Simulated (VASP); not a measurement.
# ZrN/WSe2/ZrN: a layered stack

How do the layers of this stack line up?

Program: VASP 6.6.1. Level of theory: PBE, no spin polarisation; plane waves and PAW (Zr_sv, N, Se, W). Results are calculated unless marked as measured.

This is a report of a sequence of runs, with most program output left out.

## Step 1: Set-up

The cell holds 14 atoms: 4 Zr, 4 N, 4 Se and 2 W. Cell: a = 3.300 Å, b = 3.300 Å, c = 39.546 Å, α = 90.0°, β = 90.0°, γ = 120.0°. It derives from  (ZrN/WSe2/ZrN). Vacuum lies along c.

## Step 2: Surface relaxation

All atoms relax at the fixed cell.

Input file INCAR:

```
SYSTEM = Zr2WSe2N2
PREC = Normal
ENCUT = 400
EDIFF = 1E-05
NELM = 120
ISMEAR = -1
SIGMA = 0.1
LREAL = Auto
ALGO = Fast
GGA = PE
NBANDS = 66
LORBIT = 11
LWAVE = .FALSE.
LCHARG = .FALSE.
KPAR = 4
IBRION = 2
NSW = 60
ISIF = 2
EDIFFG = -0.03
POTIM = 0.4
MAXMIX = 40
IDIPOL = 3
LDIPOL = .TRUE.
DIPOL = 0.5 0.5 0.5
```

Input file POSCAR:

```
Zr2WSe2N2
1.0
    3.3000000000      0.0000000000      0.0000000000
   -1.6500000000      2.8578838325      0.0000000000
    0.0000000000      0.0000000000     39.5463160094
Zr N Se W
4 4 4 2
Direct
    0.3333333300      0.6666666700      0.2022944438
    0.0000000000      0.0000000000      0.2687676900
    0.0000000000      0.0000000000      0.7312323100
    0.6666666700      0.3333333300      0.7977055562
    0.6666666700      0.3333333300      0.2355310669
    0.3333333300      0.6666666700      0.3020043132
    0.6666666700      0.3333333300      0.6979956868
    0.3333333300      0.6666666700      0.7644689331
    0.6666666700      0.3333333300      0.3753360490
    0.6666666700      0.3333333300      0.4602997154
    0.3333333300      0.6666666700      0.5397002846
    0.3333333300      0.6666666700      0.6246639510
    0.3333333300      0.6666666700      0.4178178822
    0.0000000000      0.0000000000      0.5821821178
```

Input file KPOINTS:

```
Automatic mesh
0
Gamma
9 9 1
0 0 0
```

PAW data sets: Zr_sv, N, Se and W (PBE family, release 64).

The run is started by

```console
mpirun -np 4 vasp_std
```

The job ended after 13 min (4 MPI ranks of Intel Xeon 6975P-C (Granite Rapids), shared host; peak memory 1.3 GiB).

The steps of the relaxation (22 of 60):

| step | energy less that of the first step (eV) | largest force (eV/Å) |
| --- | --- | --- |
| 1 | 0.0000 | 4.8972 |
| 4 | -2.8400 | 1.2851 |
| 7 | -3.0761 | 0.6319 |
| 9 | -3.1010 | 0.0951 |
| 12 | -3.1047 | 0.0675 |
| 15 | -3.1059 | 0.0502 |
| 18 | -3.1068 | 0.0897 |
| 21 | -3.1101 | 0.2427 |
| 23 | -3.1107 | 0.3939 |
| 26 | -3.1122 | 0.3642 |
| 29 | -3.1220 | 0.2413 |
| 32 | -3.1427 | 0.1969 |
| 35 | -3.1469 | 0.1857 |
| 38 | -3.1497 | 0.1055 |
| 40 | -3.1519 | 0.0579 |
| 43 | -3.1522 | 0.0861 |
| 46 | -3.1533 | 0.0690 |
| 49 | -3.1543 | 0.0771 |
| 52 | -3.1559 | 0.1068 |
| 54 | -3.1561 | 0.1258 |
| 57 | -3.1597 | 0.1010 |
| 60 | -3.1618 | 0.1192 |

The atoms that moved most (Å):

| atom | dx | dy | dz | length |
| --- | --- | --- | --- | --- |
| N6 | 0.000 | 0.000 | -0.762 | 0.762 |
| N7 | 0.000 | 0.000 | 0.742 | 0.742 |
| N5 | 0.000 | 0.000 | -0.609 | 0.609 |
| N8 | 0.000 | 0.000 | 0.597 | 0.597 |
| Se12 | 0.000 | 0.000 | 0.368 | 0.368 |
| W14 | 0.000 | 0.000 | 0.366 | 0.366 |
| Se11 | 0.000 | 0.000 | 0.366 | 0.366 |
| Se9 | 0.000 | 0.000 | -0.350 | 0.350 |

Final coordinates:

```xyz
14
Lattice="3.3000 0.0000 0.0000 -1.6500 2.8579 0.0000 0.0000 0.0000 39.5463" Properties=species:S:1:pos:R:3
Zr    0.0000    1.9053    7.6674
Zr    0.0000    0.0000   10.4192
Zr    0.0000    0.0000   29.1086
Zr    1.6500    0.9526   31.8658
N     1.6500    0.9526    8.7052
N     0.0000    1.9053   11.1813
N     1.6500    0.9526   28.3453
N     0.0000    1.9053   30.8292
Se    1.6500    0.9526   14.4927
Se    1.6500    0.9526   17.8633
Se    0.0000    1.9053   21.7089
Se    0.0000    1.9053   25.0715
W     0.0000    1.9053   16.1762
W     0.0000    0.0000   23.3893
```

The run used up its steps with a largest force of 0.12 eV/Å at its last finished step, so it is continued.

## Step 3: Going on with the relaxation

The relaxation goes on from its last finished geometry.

Changes to INCAR since step 2:

```diff
@@ -15,3 +15,3 @@
 KPAR = 4
-IBRION = 2
+IBRION = 1
 NSW = 60
@@ -19,3 +19,3 @@
 EDIFFG = -0.03
-POTIM = 0.4
+POTIM = 0.3
 MAXMIX = 40
```

Input file POSCAR:

```
Zr2WSe2N2
1.0
    3.3000000000      0.0000000000      0.0000000000
   -1.6500000000      2.8578838325      0.0000000000
    0.0000000000      0.0000000000     39.5463160094
Zr N Se W
4 4 4 2
Direct
    0.3333333300      0.6666666700      0.1938849881
    0.0000000000      0.0000000000      0.2634694043
    0.0000000000      0.0000000000      0.7360630152
    0.6666666700      0.3333333300      0.8057852335
    0.6666666700      0.3333333300      0.2201278132
    0.3333333300      0.6666666700      0.2827401825
    0.6666666700      0.3333333300      0.7167625261
    0.3333333300      0.6666666700      0.7795726404
    0.6666666700      0.3333333300      0.3664736859
    0.6666666700      0.3333333300      0.4517069269
    0.3333333300      0.6666666700      0.5489489913
    0.3333333300      0.6666666700      0.6339792395
    0.3333333300      0.6666666700      0.4090440070
    0.0000000000      0.0000000000      0.5914413462
```

KPOINTS is that of step 2.

The run is started by

```console
mpirun -np 4 vasp_std
```

It took 87 s on 4 MPI ranks; peak memory 1.3 GiB; 5.7 min of CPU time.

This run has no spin polarisation, although W can carry a moment. LASPH is off, so gradient terms of the non-spherical density inside the spheres are left out; for open d or f shells this can shift gaps and moments. The data set W keeps the semicore shell frozen, which is cheaper and a little less accurate. The run keeps the 6 symmetry operations of its start, so it cannot find a distortion of lower symmetry.

Relaxation path:

| step | energy less that of the first step (eV) | largest force (eV/Å) |
| --- | --- | --- |
| 1 | 0.0000 | 0.1130 |
| 2 | -0.0012 | 0.0822 |
| 3 | -0.0020 | 0.0571 |
| 4 | -0.0023 | 0.0385 |
| 5 | -0.0025 | 0.0312 |
| 6 | -0.0027 | 0.0232 |

The atoms that moved most (Å):

| atom | dx | dy | dz | length |
| --- | --- | --- | --- | --- |
| N7 | 0.000 | 0.000 | 0.015 | 0.015 |
| N6 | 0.000 | 0.000 | -0.012 | 0.012 |
| Zr3 | 0.000 | 0.000 | 0.008 | 0.008 |
| Zr4 | 0.000 | 0.000 | -0.007 | 0.007 |
| Zr1 | 0.000 | 0.000 | 0.006 | 0.006 |

The relaxed structure:

```
Zr N Se W
1.0
     3.30000    0.00000    0.00000
    -1.65000    2.85788    0.00000
     0.00000    0.00000   39.54632
Zr N Se W
4 4 4 2
Direct
  0.33333 0.66667 0.19404
  0.00000 0.00000 0.26342
  0.00000 0.00000 0.73625
  0.66667 0.33333 0.80560
  0.66667 0.33333 0.22002
  0.33333 0.66667 0.28245
  0.66667 0.33333 0.71715
  0.33333 0.66667 0.77957
  0.66667 0.33333 0.36653
  0.66667 0.33333 0.45162
  0.33333 0.66667 0.54888
  0.33333 0.66667 0.63396
  0.33333 0.66667 0.40907
  0.00000 0.00000 0.59143
```

This step gave:

```
electronic cycles       : 63
electrons               : 104
free energy (TOTEN)     : -117.9627 eV
energy at zero smearing : -117.8541 eV
Fermi energy            : 2.863 eV
metallic                : yes
dipole moment           : 0, 0, -1.00e-5 e·Å
```

The run ended after 6 ionic steps, 0.003 eV below its first step, once the forces on the free atoms met EDIFFG = -0.03.

## Step 4: Potential and states of the slab

A static run writes the electrostatic potential without exchange and correlation (LVHAR), which is flat in the vacuum and gives the level to count from. The dipole correction cancels the field that unlike faces would set up across the vacuum.

Input file INCAR:

```
SYSTEM = Zr2WSe2N2
PREC = Normal
ENCUT = 400
EDIFF = 1E-06
NELM = 120
ISMEAR = -1
SIGMA = 0.1
LREAL = Auto
ALGO = Fast
GGA = PE
NBANDS = 84
LORBIT = 11
LWAVE = .FALSE.
LCHARG = .TRUE.
IDIPOL = 3
LDIPOL = .TRUE.
DIPOL = 0.5 0.5 0.5
LVHAR = .TRUE.
LVACPOTAV = .TRUE.
LELF = .TRUE.
NEDOS = 1500
```

Input file POSCAR:

```
Zr2WSe2N2
1.0
    3.3000000000      0.0000000000      0.0000000000
   -1.6500000000      2.8578838325      0.0000000000
    0.0000000000      0.0000000000     39.5463160094
Zr N Se W
4 4 4 2
Direct
    0.3333333300      0.6666666700      0.1940439683
    0.0000000000      0.0000000000      0.2634243386
    0.0000000000      0.0000000000      0.7362539827
    0.6666666700      0.3333333300      0.8055962866
    0.6666666700      0.3333333300      0.2200236671
    0.3333333300      0.6666666700      0.2824482473
    0.6666666700      0.3333333300      0.7171480567
    0.3333333300      0.6666666700      0.7795684094
    0.6666666700      0.3333333300      0.3665311725
    0.6666666700      0.3333333300      0.4516240229
    0.3333333300      0.6666666700      0.5488805253
    0.3333333300      0.6666666700      0.6339599479
    0.3333333300      0.6666666700      0.4090702377
    0.0000000000      0.0000000000      0.5914271372
```

KPOINTS is that of step 3.

The run is started by

```console
mpirun -np 4 vasp_std
```

Elapsed: 74 s, on 4 MPI ranks; peak memory 0.7 GiB.

This step gave:

```yaml
electronic_cycles: 38
dos_at_the_fermi_level: 6.279 states/eV/cell
dipole_moment: 0, 0, -1.70e-5 e·Å
vacuum_levels: 7.494, 7.495 eV
work_functions_of_the_upper_and_lower_face: 4.631, 4.632 eV
```

The density of states has structure finer than the step of the table below, so its rows give means over 0.5 eV, whole bins alone (the curve runs from -12.0 to 8.00 eV). Peaks (eV: height): total -5.78: 11.5, -4.73: 15.6, -2.25: 13.2, 2.45: 18.6; Zr d 1.36: 3.86, 2.58: 6.14, 3.63: 5.51, 5.10: 4.63; N p -5.78: 2.43, -4.77: 4.57, -4.10: 2.30, -2.75: 3.20; Se p -5.28: 1.72, -4.35: 1.77, -3.38: 2.34, -2.17: 3.40; W d -2.25: 2.41, -0.86: 2.81, 2.41: 5.76, 4.09: 2.28.

Density of states against energy, zero at the Fermi level; means over each step; values in states/eV/cell:

| energy (eV) | total | Zr d | N p | Se p | W d |
| --- | --- | --- | --- | --- | --- |
| -7.5 | 2.1e-5 | 0 | 0 | 0 | 0 |
| -7.0 | 0.0242 | 2.7e-4 | 7.6e-4 | 0.00650 | 0.00231 |
| -6.5 | 1.38 | 0.0490 | 0.107 | 0.315 | 0.111 |
| -6.0 | 7.74 | 0.747 | 1.56 | 0.883 | 0.390 |
| -5.5 | 9.17 | 0.775 | 1.57 | 1.46 | 0.914 |
| -5.0 | 12.6 | 1.79 | 3.35 | 1.29 | 0.778 |
| -4.5 | 12.1 | 1.58 | 2.75 | 1.65 | 0.963 |
| -4.0 | 9.88 | 1.34 | 1.97 | 1.42 | 1.11 |
| -3.5 | 8.74 | 0.888 | 1.44 | 1.90 | 1.28 |
| -3.0 | 9.53 | 1.09 | 2.28 | 1.47 | 1.59 |
| -2.5 | 10.8 | 0.882 | 2.70 | 1.82 | 1.54 |
| -2.0 | 8.95 | 0.179 | 0.850 | 2.79 | 1.83 |
| -1.5 | 4.48 | 0.0183 | 0.0301 | 1.68 | 1.22 |
| -1.0 | 5.46 | 0.0876 | 0.0219 | 1.30 | 2.29 |
| -0.5 | 7.44 | 1.56 | 0.199 | 0.558 | 1.74 |
| 0.0 | 6.93 | 2.76 | 0.414 | 0.0579 | 0.238 |
| 0.5 | 4.20 | 1.89 | 0.458 | 0.00502 | 0.0143 |
| 1.0 | 4.22 | 2.18 | 0.360 | 0.0169 | 0.0789 |
| 1.5 | 7.72 | 2.95 | 0.494 | 0.314 | 1.27 |
| 2.0 | 11.2 | 2.88 | 0.371 | 0.902 | 4.00 |
| 2.5 | 17.2 | 5.58 | 0.678 | 1.36 | 5.17 |
| 3.0 | 12.1 | 4.94 | 0.398 | 0.963 | 2.70 |
| 3.5 | 11.0 | 5.15 | 0.694 | 0.740 | 1.40 |
| 4.0 | 7.30 | 1.91 | 0.353 | 1.07 | 1.82 |
| 4.5 | 8.45 | 2.74 | 0.542 | 0.516 | 1.13 |
| 5.0 | 9.26 | 4.22 | 0.884 | 0.0962 | 0.163 |
| 5.5 | 9.40 | 3.03 | 0.691 | 0.228 | 0.202 |
| 6.0 | 6.47 | 1.58 | 0.348 | 0.207 | 0.121 |
| 6.5 | 6.72 | 2.06 | 0.463 | 0.257 | 0.153 |
| 7.0 | 5.71 | 1.62 | 0.348 | 0.219 | 0.158 |
| 7.5 | 3.27 | 0.564 | 0.254 | 0.157 | 0.128 |

The planar average of the electrostatic potential oscillates, so the rows of the table below give means over windows of 1 Å about each position, cut where the curve ends. Its maxima inside the range that stand out by 2 % of the span (Å: eV): 9.3: -2.86, 12.6: 4.63, 15.4: -5.09, 16.9: -5.02, 19.8: 4.60, 22.6: -5.00, 24.2: -5.04, 26.9: 4.61, 30.2: -2.88. Its minima: 7.7: -18.1, 10.7: -18.6, 14.6: -10.4, 16.1: -8.85, 17.8: -10.4, 21.9: -10.4, 23.4: -8.85, 24.9: -10.4, 28.9: -18.5, 31.9: -18.1.

Zero at the Fermi level. The planar average of the electrostatic potential by height; means over each step:

| height (Å) | planar average of the electrostatic potential (eV) |
| --- | --- |
| 0 | 4.63 |
| 1 | 4.63 |
| 2 | 4.63 |
| 3 | 4.63 |
| 4 | 4.61 |
| 5 | 4.38 |
| 6 | 2.60 |
| 7 | -8.48 |
| 8 | -15.6 |
| 9 | -6.09 |
| 10 | -13.0 |
| 11 | -14.1 |
| 12 | 2.12 |
| 13 | 4.04 |
| 14 | -5.31 |
| 15 | -8.04 |
| 16 | -7.82 |
| 17 | -6.77 |
| 18 | -8.89 |
| 19 | 2.29 |
| 20 | 4.34 |
| 21 | -2.60 |
| 22 | -9.05 |
| 23 | -7.16 |
| 24 | -6.64 |
| 25 | -9.56 |
| 26 | 0.254 |
| 27 | 4.32 |
| 28 | -4.44 |
| 29 | -17.5 |
| 30 | -6.76 |
| 31 | -10.7 |
| 32 | -15.7 |
| 33 | -1.26 |
| 34 | 3.84 |
| 35 | 4.54 |
| 36 | 4.62 |
| 37 | 4.63 |
| 38 | 4.63 |
| 39 | 4.63 |

Density of states in the PAW spheres, an atom over height of the layer and energy from the Fermi level.

Ten even steps from '0' (0.00 states/eV) to '9' (1.58 states/eV), each cell a mean:
```
61100000000116
80100000000108
70000400400007
10001811810001
00002622620000
00002422420000
00014644641000
00264744746200
01382421428310
00252522525200
00233433433200
01342422424310
12333533533321
49312322321394
38212322321283
24102422420142
25101311310152
01001111110010
00000000000000
00000000000000
00000000000000
00000000000000
```
Columns: height of the layer (Å) from 7.7 to 31.9 (not evenly spaced); rows upwards: energy from the Fermi level (eV) from -7.9 to 0.5.

ELF in the ca plane at fractional y = 0.667, with atoms of Zr and N and Se and W within 0.2 Å of it. It is the smooth field of the valence electrons, not physical close to the nuclei.

Ten even steps from '0' (0.00) to '9' (0.90), each cell a mean:
```
13555421135652233112200378887643357888852000
01466532236752243101000478887644457888862000
00244221223551122234420367777532246777641002
03431125642221124788620124565321124665310027
03110168885111258889741001233200013332100059
22100278887211478448840000122100012221000169
23100278887111368668840000133100012321000169
02311147763111136888730012454210023543200048
12443112322431112466410146776422236776530015
```
Columns run along c (16.0 Å, from fractional 0.12 to 0.53 of the cell), rows up along a (3.3 Å). Atoms in or near the plane, at fractional coordinates: Zr at (0.19, 0.33), N at (0.28, 0.33), W at (0.41, 0.33).

Valence density in the ca plane at fractional y = 0.667, with atoms of Zr and N and Se and W within 0.2 Å of it. It is the smooth field of the valence electrons, not physical close to the nuclei.

Ten steps, logarithmic in the rise over the least value, from '0' (0.0 e/Å³) to '9' (3.4 e/Å³), each cell a mean:
```
42100123344455544433210124566654334566432100
42100012334455544332100124566654334566532100
32100134455445545544310023456544444555432100
21001246666544456666431012344434566654321100
10001466666644466666642001223335799754321100
10002466336644466336642001122235899864221100
10002466556644466556642001222235899864221100
21001356666544456666531012233334677654321100
31000235555544455555321013455544455554321100
```
Columns run along c (16.0 Å, from fractional 0.47 to 0.88 of the cell), rows up along a (3.3 Å). Atoms in or near the plane, at fractional coordinates: N at (0.78, 0.33), Se at (0.55, 0.33), Se at (0.63, 0.33).

Electrostatic potential energy in the ca plane at fractional y = 0.667, with atoms of Zr and N and Se and W within 0.2 Å of it. With pseudopotentials it is smooth inside the atoms' cores, unlike the true potential.

Values in eV, 5 rows by 16 columns, each cell a mean:
```
  5   7   6   4  -6  -4   4   6   7   2 -14  -3  -2 -15   1   7
  6   7   3  -2  -3  -2  -2   4   7   4  -6   0   0  -7   2   7
  7   7 -17 -35   0  -4 -37 -10   7   6   2  -2 -25   1   5   7
  7   7 -22 -35  -1  -7 -36 -15   7   6   3  -5 -36   2   5   7
  6   7  -3 -14  -1  -1 -16   1   7   5  -2   1  -3  -2   3   7
```
Columns run along c (16.0 Å, from fractional 0.47 to 0.88 of the cell; values clipped at the 3rd and 97th percentile), rows up along a (3.3 Å). Atoms in or near the plane, at fractional coordinates: N at (0.78, 0.33), Se at (0.55, 0.33), Se at (0.63, 0.33).

The map of layer states is cut here 0.5 eV above the Fermi level, so it leaves out the states above that.

The vacuum level lies 4.63 eV above the Fermi level at the upper face; both faces agree, as the slab has next to no dipole.

The program found no field-free point at its default tolerance, and its printed vacuum level lies off the flat part of the planar average, by -0.03 eV at the upper face; the levels here are read from the flat part.

On this mesh the fine structure of the density of states is sampling noise, and high empty states may be cut by the number of bands.

## Step 5: Putting the energies together

This step: slab, PBE; plane waves and PAW (VASP 6.6.1).

Derived from the runs above.

## Step 6: Results

```json
{
 "work function of the clean slab": "4.63 eV",
 "work function of the lower face": "4.63 eV"
}
```

The work function is 4.63 eV at both faces. At the Fermi level the layers hold between 0.021 and 1.2 states/eV an atom; the least lies at a height of 14.5 Å. The atom that ends on top (Zr) moved outwards by 0.31 Å, counted from the mean of all atoms. Spin-orbit coupling is left out, which matters for the heavy elements here. The cell in the plane was kept as given and was not relaxed here.

[Lines on the potential files, build, host, timing and source positions are cut from VASP's logs without a mark.]

[Logs are printed without paths, hosts, clocks, repeated set-up lines and the standing remarks that a program may print on its own settings, such as how far it seeks lower states.]

[Hosts, paths, dates, database ids (printed as entryN), source tags and the programs' standing remarks are cut or masked in the printed files.]

[Runs that stopped without an error message from VASP are left out.]

[In band tables of VASP the shares of atoms and orbitals are scaled to a sum of 1 inside the atoms' spheres.]
